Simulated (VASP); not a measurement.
Computed with optB88-vdW, VASP's PBE PAW potentials (set 64) (plane waves; VASP 6.6.1).

A VASP calculation is set up with these files.

**INCAR**
```
SYSTEM=NbN
PREC=Accurate; ENCUT=520; LREAL=F
LASPH=T
EDIFF=1E-7; NELM=100; ALGO=Normal
LMAXMIX=4
ISMEAR=1; SIGMA=0.1
GGA=BO; LUSE_VDW=T; AGGAC=0.0
PARAM1=0.1833333333; PARAM2=0.22
ISIF=2
LWAVE=F; LCHARG=F
```

POSCAR:
```
NbN
1
    0.0000000000     2.1896935784     2.1896935784
    2.1896935784     0.0000000000     2.1896935784
    2.1896935784     2.1896935784     0.0000000000
Nb N
1 1
Direct
  0.0000000000   0.0000000000   0.0000000000
  0.5000000000   0.5000000000   0.5000000000
```

**KPOINTS**
```
Regular mesh
0
gamma
 14 14 14
0 0 0
```

POTCAR, in this order: Nb_sv N (PBE.64 set). Program: vasp_std.

The resulting files:

File OUTCAR:
```
 ion  position               nearest neighbor table
   1  0.000  0.000  0.000-   2 2.19   2 2.19   2 2.19   2 2.19   2 2.19   2 2.19
   2  0.500  0.500  0.500-   1 2.19   1 2.19   1 2.19   1 2.19   1 2.19   1 2.19
  LATTYP: Found a face centered cubic cell.
 ALAT       =     4.3793871568
 Subroutine PRICEL returns:
 Original cell was already a primitive cell.
 Subroutine GETGRP returns: Found 48 space group operations
The static configuration has the point symmetry O_h .
The dynamic configuration has the point symmetry O_h .
 Subroutine INISYM returns: Found 48 space group operations
 Subroutine IBZKPT returns following result:
 Found    104 irreducible k-points:

 Following reciprocal coordinates:
            Coordinates               Weight
  0.000000  0.000000  0.000000      1.000000
  0.071429  0.000000  0.000000      8.000000
  0.142857  0.000000  0.000000      8.000000
  0.214286  0.000000  0.000000      8.000000
  0.285714  0.000000  0.000000      8.000000
  0.357143  0.000000  0.000000      8.000000
  0.428571  0.000000  0.000000      8.000000
  0.500000  0.000000  0.000000      4.000000
  0.071429  0.071429  0.000000      6.000000
  0.142857  0.071429  0.000000     24.000000
  0.214286  0.071429  0.000000     24.000000
  0.285714  0.071429  0.000000     24.000000
  0.357143  0.071429  0.000000     24.000000
  0.428571  0.071429  0.000000     24.000000
  0.500000  0.071429  0.000000     24.000000
 -0.428571  0.071429  0.000000     24.000000
 -0.357143  0.071429  0.000000     24.000000
 -0.285714  0.071429  0.000000     24.000000
 -0.214286  0.071429  0.000000     24.000000
 -0.142857  0.071429  0.000000     24.000000
 -0.071429  0.071429  0.000000     12.000000
  0.142857  0.142857  0.000000      6.000000
  0.214286  0.142857  0.000000     24.000000
  0.285714  0.142857  0.000000     24.000000
...
```

**OSZICAR**
```
       N       E                     dE             d eps       ncg     rms          rms(c)
DAV:   1     0.175742160023E+03    0.17574E+03   -0.10485E+04  2712   0.146E+03
DAV:   2    -0.987414780923E+01   -0.18562E+03   -0.17952E+03  3187   0.504E+02
DAV:   3    -0.195247341113E+02   -0.96506E+01   -0.93242E+01  3831   0.990E+01
DAV:   4    -0.200602019448E+02   -0.53547E+00   -0.53234E+00  3998   0.232E+01
DAV:   5    -0.200803827816E+02   -0.20181E-01   -0.20174E-01  4050   0.340E+00    0.132E+01
DAV:   6    -0.165221432463E+02    0.35582E+01   -0.16996E+01  4272   0.396E+01    0.466E+00
DAV:   7    -0.163734661350E+02    0.14868E+00   -0.91330E-01  4066   0.111E+01    0.283E+00
DAV:   8    -0.163673290807E+02    0.61371E-02   -0.17751E-01  3750   0.468E+00    0.110E+00
DAV:   9    -0.163619358041E+02    0.53933E-02   -0.34509E-02  3767   0.197E+00    0.411E-01
DAV:  10    -0.163624253145E+02   -0.48951E-03   -0.18284E-03  4044   0.565E-01    0.215E-01
DAV:  11    -0.163622630047E+02    0.16231E-03   -0.93739E-04  3370   0.319E-01    0.438E-02
DAV:  12    -0.163622604872E+02    0.25175E-05   -0.46192E-05  3505   0.863E-02    0.676E-03
DAV:  13    -0.163622605494E+02   -0.62220E-07   -0.22043E-06  4311   0.215E-02    0.356E-03
DAV:  14    -0.163622604782E+02    0.71237E-07   -0.10931E-07  2151   0.396E-03
   1 F= -.16362260E+02 E0= -.16362054E+02  d E =-.620826E-03
```

OUTCAR:
```
------------------------ aborting loop because EDIFF is reached ----------------------------------------
  FORCE on cell =-STRESS in cart. coord.  units (eV):
  Direction    XX          YY          ZZ          XY          YZ          ZX
  --------------------------------------------------------------------------------------
  Total        1.3335683      1.3335683      1.3335683      0.0000000     -0.0000000      0.0000000
  in kB      101.7526706    101.7526706    101.7526706      0.0000000     -0.0000000      0.0000000
  external PRESSURE =     101.7526706 kB  Pullay stress =       0.0000000 kB
  volume of cell :       21.00
      direct lattice vectors                 reciprocal lattice vectors
     0.000000000  2.189693578  2.189693578    -0.228342452  0.228342452  0.228342452
     2.189693578  0.000000000  2.189693578     0.228342452 -0.228342452  0.228342452
     2.189693578  2.189693578  0.000000000     0.228342452  0.228342452 -0.228342452
  FREE ENERGIE OF THE ION-ELECTRON SYSTEM (eV)
  ---------------------------------------------------
  free  energy   TOTEN  =       -16.3622604782 eV

  energy  without entropy=      -16.3616396526  energy(sigma->0) =      -16.36205354
```
(Selected blocks of OUTCAR.)

The compound is NbN in the rock salt structure, the cubic δ form, which competes with hexagonal ones. This cell is one point of a volume scan, at 0.97 of the reference volume. VASP warned that the highest band is occupied, so more bands are needed.
